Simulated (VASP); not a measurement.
Calculation: PBEsol GGA, VASP's PBE PAW potentials (set 64) (plane waves; VASP 6.6.1).

VASP ran on this input.

**INCAR**
```
SYSTEM = PbS
PREC = Accurate
ENCUT = 500
EDIFF = 1E-6
NELM = 100
ALGO = Normal
LREAL = .FALSE.
LASPH = .TRUE.
ISMEAR = 0
SIGMA = 0.05
GGA = PS
LMAXMIX = 4
LWAVE = .FALSE.
LCHARG = .FALSE.
IBRION = 2
ISIF = 3
NSW = 40
EDIFFG = -0.02
PSTRESS = 100
```

File KPOINTS:
```
Automatic mesh
0
Gamma
8 8 8
0 0 0
```

POSCAR:
```
PbS
1.0
  0.0000000000   2.8265786042   2.8265786042
  2.8265786042   0.0000000000   2.8265786042
  2.8265786042   2.8265786042   0.0000000000
Pb S
1 1
Cart
  0.0000000000   0.0000000000   0.0000000000
  2.8265786042   2.8265786042   2.8265786042
```

POTCAR, in this order: Pb_d S (PBE.64 set). Program: vasp_std.

What VASP printed:

OUTCAR:
```
 ion  position               nearest neighbor table
   1  0.000  0.000  0.000-   2 2.83   2 2.83   2 2.83   2 2.83   2 2.83   2 2.83
   2  0.500  0.500  0.500-   1 2.83   1 2.83   1 2.83   1 2.83   1 2.83   1 2.83
  LATTYP: Found a face centered cubic cell.
 ALAT       =     5.6531572084
 Subroutine PRICEL returns:
 Original cell was already a primitive cell.
 Subroutine GETGRP returns: Found 48 space group operations
The static configuration has the point symmetry O_h .
The dynamic configuration has the point symmetry O_h .
 Subroutine INISYM returns: Found 48 space group operations
 Subroutine IBZKPT returns following result:
 Found     29 irreducible k-points:

 Following reciprocal coordinates:
            Coordinates               Weight
  0.000000  0.000000  0.000000      1.000000
  0.125000  0.000000  0.000000      8.000000
  0.250000  0.000000  0.000000      8.000000
  0.375000  0.000000  0.000000      8.000000
  0.500000  0.000000  0.000000      4.000000
  0.125000  0.125000  0.000000      6.000000
  0.250000  0.125000  0.000000     24.000000
  0.375000  0.125000  0.000000     24.000000
  0.500000  0.125000  0.000000     24.000000
...
```

File OSZICAR:
```
       N       E                     dE             d eps       ncg     rms          rms(c)
DAV:   1     0.162895209695E+03    0.16290E+03   -0.98380E+03   818   0.155E+03
DAV:   2     0.302074478709E+01   -0.15987E+03   -0.15649E+03   866   0.371E+02
DAV:   3    -0.929322163904E+01   -0.12314E+02   -0.12124E+02  1070   0.106E+02
DAV:   4    -0.958986369561E+01   -0.29664E+00   -0.29613E+00   912   0.186E+01
DAV:   5    -0.960044904790E+01   -0.10585E-01   -0.10585E-01  1194   0.349E+00    0.619E+00
DAV:   6    -0.928980295476E+01    0.31065E+00   -0.85696E-01  1266   0.918E+00    0.412E+00
DAV:   7    -0.928343401295E+01    0.63689E-02   -0.11872E-01   950   0.225E+00    0.185E+00
DAV:   8    -0.928290477920E+01    0.52923E-03   -0.10467E-02  1014   0.137E+00    0.174E-01
DAV:   9    -0.928281443487E+01    0.90344E-04   -0.11027E-03  1208   0.376E-01    0.965E-02
DAV:  10    -0.928284787276E+01   -0.33438E-04   -0.14500E-04   902   0.120E-01    0.258E-02
DAV:  11    -0.928284752652E+01    0.34624E-06   -0.39909E-05  1206   0.842E-02    0.186E-02
DAV:  12    -0.928284772213E+01   -0.19561E-06   -0.24488E-06   908   0.147E-02
   1 F= -.64637988E+01 E0= -.64637988E+01  d E =-.646380E+01
```

**OUTCAR**
```
------------------------ aborting loop because EDIFF is reached ----------------------------------------
  FORCE on cell =-STRESS in cart. coord.  units (eV):
  Direction    XX          YY          ZZ          XY          YZ          ZX
  --------------------------------------------------------------------------------------
  Total        2.8029783      2.8029783      2.8029783      0.0000000     -0.0000000      0.0000000
  in kB       99.4299256     99.4299256     99.4299256      0.0000000     -0.0000000      0.0000000
  external PRESSURE =      -0.5700744 kB  Pullay stress =     100.0000000 kB
  volume of cell :       45.17
      direct lattice vectors                 reciprocal lattice vectors
     0.000000000  2.826578604  2.826578604    -0.176892303  0.176892303  0.176892303
     2.826578604  0.000000000  2.826578604     0.176892303 -0.176892303  0.176892303
     2.826578604  2.826578604  0.000000000     0.176892303  0.176892303 -0.176892303
  FREE ENERGIE OF THE ION-ELECTRON SYSTEM (eV)
  ---------------------------------------------------
  free  energy   TOTEN  =        -9.2828477221 eV

  energy  without entropy=       -9.2828477221  energy(sigma->0) =       -9.28284772
  enthalpy is  TOTEN    =        -6.4637987854 eV   P V=        2.8190489367

 reached required accuracy - stopping structural energy minimisation
```
(Selected blocks of OUTCAR.)

The compound is PbS, held by symmetry in the rock salt structure, which real PbS has already left for an orthorhombic one at this pressure. It was relaxed first under an external pressure of 10 GPa.
